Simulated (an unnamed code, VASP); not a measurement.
# Cross-check of PbS between VASP and the unnamed code, part 2 of 3

One calculation is typed for both programs; each brings its own data sets. How far apart do they land? The cell is taken from a series of runs on this material, whose earlier steps may have relaxed, scaled, displaced or heated it; both programs get it as it stands.

VASP 6.6.1 and the unnamed code.

So far: Set-up; the unnamed code: zone-centre phonons, PBEsol.

### Step 3. VASP: zone-centre phonons, PBEsol

Level of this step: PBEsol; plane waves and PAW (Pb_d, S) (VASP).

The same cell, functional and mesh now go to VASP, with its own data sets.

Lines of VASP's logs that name or quote its potential files are left out.

INCAR

```
SYSTEM = PbS
PREC = Accurate
ENCUT = 500
EDIFF = 1E-08
NELM = 120
ISMEAR = 0
SIGMA = 0.01
LREAL = .FALSE.
ALGO = Normal
GGA = PS
NBANDS = 26
LORBIT = 11
LWAVE = .FALSE.
LCHARG = .FALSE.
ISIF = 2
IBRION = 8
LEPSILON = .TRUE.
LASPH = .TRUE.
GGA_COMPAT = .FALSE.
EFERMI = MIDGAP
NELMDL = -8
KPAR = 2
```

POSCAR

```
PbS
1.0
    2.9472499588      2.9472499588      0.0000000000
   -2.9472499588      2.9472499588      0.0000000000
    0.0000000000      0.0000000000     29.7400095600
Pb S
2 2
Direct
    0.0000000000      1.0000000000      0.2213236739
    0.5000000000      0.5000000000      0.3156633760
    0.5000000000      0.5000000000      0.2261371632
    0.0000000000      1.0000000000      0.3108498866
```

KPOINTS

```
Automatic mesh
0
Gamma
8 8 1
0 0 0
```

PAW data sets: Pb_d and S (PBE family, release 64).

The run is started by

```
mpirun -np 2 vasp_std
```

The log of the run:

```text
[banner, memory and clock lines left out]
running    2 mpi-ranks, on    1 nodes
 distrk:  each k-point on    1 cores,    2 groups
 distr:  one band on    1 cores,    1 groups

 POSCAR found type information on POSCAR PbS
 POSCAR found :  2 types and       4 ions
|                                                                             |
|               ----> ADVICE to this user running VASP <----                  |
|                                                                             |
|     You enforced a specific xc type in the INCAR file but a different       |
|     [... a line on the potential file left out ...]
|     I HOPE YOU KNOW WHAT YOU ARE DOING!                                     |
|                                                                             |

 LDA part: xc-table for (Slater+PW92), standard interpolation
 POSCAR, INCAR and KPOINTS ok, starting setup
 FFT: planning ... GRIDC
 FFT: planning ... GRID_SOFT
 FFT: planning ... GRID
 WAVECAR not read
 entering main loop
       N       E                     dE             d eps       ncg     rms          rms(c)
DAV:   1     0.371153871793E+03    0.37115E+03   -0.14986E+04   892   0.111E+03
DAV:   2     0.298352959569E+02   -0.34132E+03   -0.33619E+03   978   0.320E+02
DAV:   3    -0.180825242991E+02   -0.47918E+02   -0.46956E+02  1072   0.142E+02
DAV:   4    -0.195339593293E+02   -0.14514E+01   -0.14439E+01   970   0.326E+01
DAV:   5    -0.195786804422E+02   -0.44721E-01   -0.44685E-01  1086   0.569E+00
DAV:   6    -0.195802411708E+02   -0.15607E-02   -0.15606E-02  1094   0.107E+00
DAV:   7    -0.195802841462E+02   -0.42975E-04   -0.42975E-04  1178   0.145E-01
DAV:   8    -0.195802850485E+02   -0.90230E-06   -0.90220E-06  1114   0.189E-02    0.651E+00
DAV:   9    -0.185831022208E+02    0.99718E+00   -0.26079E+00  1036   0.112E+01    0.419E+00
DAV:  10    -0.185568542098E+02    0.26248E-01   -0.59460E-01  1000   0.320E+00    0.213E+00
DAV:  11    -0.185382666309E+02    0.18588E-01   -0.11510E-01  1090   0.254E+00    0.470E-01
DAV:  12    -0.185339018746E+02    0.43648E-02   -0.23166E-02  1054   0.114E+00    0.133E-01
DAV:  13    -0.185315117096E+02    0.23902E-02   -0.37539E-03  1016   0.331E-01    0.650E-02
DAV:  14    -0.185306825163E+02    0.82919E-03   -0.20208E-03   966   0.168E-01    0.553E-02
[...]
DAV:  23    -0.185340398977E+02   -0.26842E-04   -0.12974E-06   788   0.288E-03    0.838E-04
DAV:  24    -0.185340456941E+02   -0.57965E-05   -0.20852E-07   890   0.142E-03    0.665E-04
DAV:  25    -0.185340497476E+02   -0.40535E-05   -0.34509E-08   818   0.818E-04    0.327E-04
DAV:  26    -0.185340511827E+02   -0.14351E-05   -0.20761E-08   756   0.466E-04    0.207E-04
DAV:  27    -0.185340515161E+02   -0.33339E-06   -0.20826E-09   718   0.343E-04    0.789E-05
DAV:  28    -0.185340515903E+02   -0.74258E-07    0.87372E-11   608   0.145E-04    0.457E-05
DAV:  29    -0.185340516097E+02   -0.19393E-07    0.75363E-10   730   0.797E-05    0.214E-05
DAV:  30    -0.185340516177E+02   -0.79940E-08    0.79221E-10   600   0.502E-05
   1 F= -.18534052E+02 E0= -.18534052E+02  d E =0.000000E+00
 Linear response reoptimize wavefunctions to high precision
DAV:   1    -0.185340516206E+02   -0.28786E-08    0.81708E-10   618   0.325E-05
DAV:   2    -0.185340516206E+02   -0.54570E-11    0.84627E-10   550   0.175E-05
 Linear response G [H, r] |phi>, progress :
  Direction:   1
       N       E                     dE             d eps       ncg     rms
RMM:   1    -0.141567438815E+03   -0.14157E+03    0.45773E+02  1176   0.154E+02
RMM:   2    -0.134584496274E+03    0.69829E+01   -0.51996E+01  1344   0.367E+01
RMM:   3    -0.135761795339E+03   -0.11773E+01   -0.42658E+00  1361   0.128E+01
RMM:   4    -0.135873088387E+03   -0.11129E+00   -0.93422E-01  1391   0.554E+00
RMM:   5    -0.135894436094E+03   -0.21348E-01   -0.22051E-01  1302   0.180E+00
RMM:   6    -0.135882015750E+03    0.12420E-01   -0.27813E-02  1426   0.868E-01
RMM:   7    -0.135882114112E+03   -0.98362E-04   -0.79330E-03  1400   0.372E-01
RMM:   8    -0.135881929375E+03    0.18474E-03   -0.21636E-03  1499   0.172E-01
[...]
RMM:  14    -0.326591965296E+00   -0.80875E-05   -0.12468E-05  1268   0.687E-03    0.109E-03
RMM:  15    -0.326606010005E+00   -0.14045E-04   -0.50367E-04  1405   0.554E-03    0.115E-03
RMM:  16    -0.326557256772E+00    0.48753E-04    0.11040E-04  1456   0.242E-03    0.532E-04
RMM:  17    -0.326544632726E+00    0.12624E-04    0.77988E-05  1433   0.182E-03    0.515E-04
RMM:  18    -0.326556792169E+00   -0.12159E-04   -0.13297E-04  1320   0.708E-04    0.244E-04
RMM:  19    -0.326555172681E+00    0.16195E-05    0.20143E-05  1344   0.671E-04    0.573E-05
RMM:  20    -0.326554077074E+00    0.10956E-05   -0.19752E-06  1255   0.285E-04    0.387E-05
RMM:  21    -0.326554335027E+00   -0.25795E-06    0.20131E-06  1188   0.198E-04    0.231E-05
RMM:  22    -0.326553684984E+00    0.65004E-06    0.13122E-06  1219   0.178E-04    0.314E-05
RMM:  23    -0.326553785801E+00   -0.10082E-06    0.10377E-05  1036   0.127E-04    0.746E-06
 change of polarisation eV/A/(eV/A) component  3 :    -0.000     0.000     0.621
 dielectric tensor                  component  3 :    -0.000     0.000     1.218
 Linear response DOF=           4
 Linear response progress:
  Degree of freedom:   1/  4
[...]
Linear response progress:
  Degree of freedom:   2/  4
       N       E                     dE             d eps       ncg     rms          rms(c)
RMM:   1    -0.361182731893E+00   -0.36118E+00   -0.20454E-01  1180   0.449E+00
RMM:   2    -0.362738847549E+00   -0.15561E-02   -0.18148E-02  1206   0.102E+00    0.102E-01
RMM:   3    -0.362650550232E+00    0.88297E-04   -0.25239E-03  1400   0.324E-01    0.587E-02
RMM:   4    -0.362487666992E+00    0.16288E-03   -0.38260E-04  1384   0.126E-01    0.267E-02
RMM:   5    -0.362507316476E+00   -0.19649E-04   -0.50105E-05  1359   0.498E-02    0.800E-03
RMM:   6    -0.362543513714E+00   -0.36197E-04   -0.22884E-05  1414   0.235E-02    0.303E-03
RMM:   7    -0.362572334637E+00   -0.28821E-04   -0.60278E-06  1377   0.108E-02    0.147E-03
RMM:   8    -0.362591198891E+00   -0.18864E-04   -0.29951E-06  1364   0.579E-03    0.594E-04
RMM:   9    -0.362599845154E+00   -0.86463E-05   -0.50937E-06  1378   0.270E-03    0.401E-04
RMM:  10    -0.362607823964E+00   -0.79788E-05   -0.12931E-06  1332   0.223E-03    0.190E-04
RMM:  11    -0.362611994677E+00   -0.41707E-05   -0.14068E-06  1435   0.152E-03    0.138E-04
RMM:  12    -0.362612617073E+00   -0.62240E-06    0.24854E-06  1400   0.109E-03    0.723E-05
RMM:  13    -0.362612786482E+00   -0.16941E-06    0.15554E-06  1442   0.791E-04    0.504E-05
RMM:  14    -0.362613463363E+00   -0.67688E-06   -0.11918E-07  1477   0.688E-04    0.289E-05
[...]
RMM:  18    -0.362613730683E+00    0.12484E-08   -0.35679E-07  1527   0.422E-04    0.415E-06
RMM:  19    -0.362613754452E+00   -0.23770E-07   -0.73515E-07  1538   0.410E-04    0.173E-06
RMM:  20    -0.362613734493E+00    0.19959E-07   -0.33708E-07  1500   0.402E-04    0.130E-06
RMM:  21    -0.362613752613E+00   -0.18120E-07   -0.57365E-07  1520   0.393E-04    0.511E-07
RMM:  22    -0.362613750267E+00    0.23453E-08   -0.43563E-07  1446   0.387E-04    0.250E-07
RMM:  23    -0.362613755184E+00   -0.49168E-08   -0.47677E-07  1437   0.387E-04    0.149E-07
RMM:  24    -0.362613752587E+00    0.25971E-08   -0.45350E-07  1240   0.384E-04    0.112E-07
RMM:  25    -0.362613754695E+00   -0.21080E-08   -0.48013E-07  1265   0.384E-04    0.516E-08
 first order change of Fermi-energy  -0.65026E+00
 force on displaced ion       1 direction 3 :   0.000   0.000  -6.963
 Born effective charge ion    1 direction 3 :   0.000   0.000   0.361
 Linear response progress:
  Degree of freedom:   3/  4
       N       E                     dE             d eps       ncg     rms          rms(c)
RMM:   1    -0.110046145812E+00   -0.11005E+00   -0.35021E-03  2234   0.140E+00
RMM:   2    -0.105285185947E+00    0.47610E-02   -0.36662E-03  1744   0.423E-01    0.127E-01
RMM:   3    -0.105772502285E+00   -0.48732E-03   -0.90310E-04  1894   0.186E-01    0.352E-02
RMM:   4    -0.105982332966E+00   -0.20983E-03   -0.12711E-04  1856   0.657E-02    0.163E-02
RMM:   5    -0.106108864374E+00   -0.12653E-03   -0.32017E-05  1903   0.316E-02    0.908E-03
RMM:   6    -0.106111831176E+00   -0.29668E-05   -0.31314E-06  1974   0.120E-02    0.232E-03
RMM:   7    -0.106115130892E+00   -0.32997E-05   -0.30129E-07  1952   0.360E-03    0.132E-03
RMM:   8    -0.106118988594E+00   -0.38577E-05   -0.28171E-07  1869   0.166E-03    0.102E-04
RMM:   9    -0.106118434514E+00    0.55408E-06   -0.17778E-07  2076   0.815E-04    0.498E-05
RMM:  10    -0.106118208457E+00    0.22606E-06   -0.15482E-07  1957   0.401E-04    0.210E-05
RMM:  11    -0.106118386807E+00   -0.17835E-06   -0.11986E-07  2071   0.255E-04    0.222E-05
RMM:  12    -0.106118352373E+00    0.34434E-07   -0.16204E-07  2060   0.174E-04    0.304E-06
RMM:  13    -0.106118323644E+00    0.28730E-07   -0.17279E-07  2051   0.149E-04    0.302E-06
RMM:  14    -0.106118334025E+00   -0.10381E-07   -0.16341E-07  1812   0.139E-04    0.902E-07
RMM:  15    -0.106118337887E+00   -0.38628E-08   -0.16394E-07  1581   0.135E-04    0.314E-07
RMM:  16    -0.106118337591E+00    0.29662E-09   -0.21957E-07  1487   0.134E-04    0.203E-07
RMM:  17    -0.106118337613E+00   -0.22188E-10   -0.20038E-07  1400   0.133E-04    0.130E-07
RMM:  18    -0.106118337365E+00    0.24775E-09   -0.20557E-07  1426   0.133E-04    0.105E-07
RMM:  19    -0.106118337302E+00    0.62899E-10   -0.20208E-07  1402   0.132E-04    0.761E-08
 first order change of Fermi-energy  -0.34039E-03
 force on displaced ion       3 direction 1 :  -1.629   0.000  -0.005
 Born effective charge ion    3 direction 1 :  -4.552   0.000   0.000
 Linear response progress:
  Degree of freedom:   4/  4
       N       E                     dE             d eps       ncg     rms          rms(c)
RMM:   1    -0.129984342693E+00   -0.12998E+00    0.19641E-02  1519   0.158E+00
RMM:   2    -0.126829515664E+00    0.31548E-02   -0.30970E-03  1243   0.539E-01    0.139E-01
RMM:   3    -0.127313572509E+00   -0.48406E-03   -0.16957E-03  1379   0.212E-01    0.406E-02
RMM:   4    -0.127393538487E+00   -0.79966E-04   -0.22829E-04  1398   0.847E-02    0.240E-02
RMM:   5    -0.127425087407E+00   -0.31549E-04   -0.49316E-05  1352   0.380E-02    0.124E-02
RMM:   6    -0.127420586340E+00    0.45011E-05   -0.96843E-06  1422   0.182E-02    0.463E-03
RMM:   7    -0.127418062959E+00    0.25234E-05   -0.10731E-06  1249   0.513E-03    0.166E-03
RMM:   8    -0.127420956148E+00   -0.28932E-05    0.39999E-08  1304   0.290E-03    0.337E-04
RMM:   9    -0.127421431469E+00   -0.47532E-06   -0.10072E-07  1286   0.155E-03    0.211E-04
RMM:  10    -0.127420818763E+00    0.61271E-06   -0.13339E-07  1319   0.106E-03    0.119E-04
RMM:  11    -0.127420634563E+00    0.18420E-06    0.28263E-08  1394   0.579E-04    0.717E-05
RMM:  12    -0.127420204539E+00    0.43002E-06    0.21535E-07  1348   0.518E-04    0.330E-05
RMM:  13    -0.127420214324E+00   -0.97850E-08    0.18839E-07  1398   0.294E-04    0.227E-05
RMM:  14    -0.127420195665E+00    0.18659E-07   -0.11132E-07  1421   0.270E-04    0.132E-05
RMM:  15    -0.127420177370E+00    0.18295E-07    0.34183E-08  1444   0.170E-04    0.862E-06
RMM:  16    -0.127420141378E+00    0.35993E-07   -0.16459E-07  1461   0.166E-04    0.493E-06
RMM:  17    -0.127420147107E+00   -0.57289E-08   -0.14574E-07  1486   0.146E-04    0.319E-06
RMM:  18    -0.127420148359E+00   -0.12521E-08   -0.81752E-08  1515   0.153E-04    0.172E-06
 first order change of Fermi-energy  -0.19499E+00
 force on displaced ion       3 direction 3 :  -0.000  -0.000  -5.997
 Born effective charge ion    3 direction 3 :   0.000   0.000  -0.361
 Born effective charges drift removed
 Linear response finished
```

(Part 2 of 3 ends here.)

[Lines on the potential files, build, host, timing and source positions are cut from VASP's logs without a mark.]

[Logs are printed without paths, hosts, clocks, repeated set-up lines and the standing remarks that a program may print on its own settings, such as how far it seeks lower states.]

[Hosts, paths, dates, database ids (printed as entryN), source tags and the programs' standing remarks are cut or masked in the printed files.]

[VASP runs that did not converge can be left out without a line of their own.]
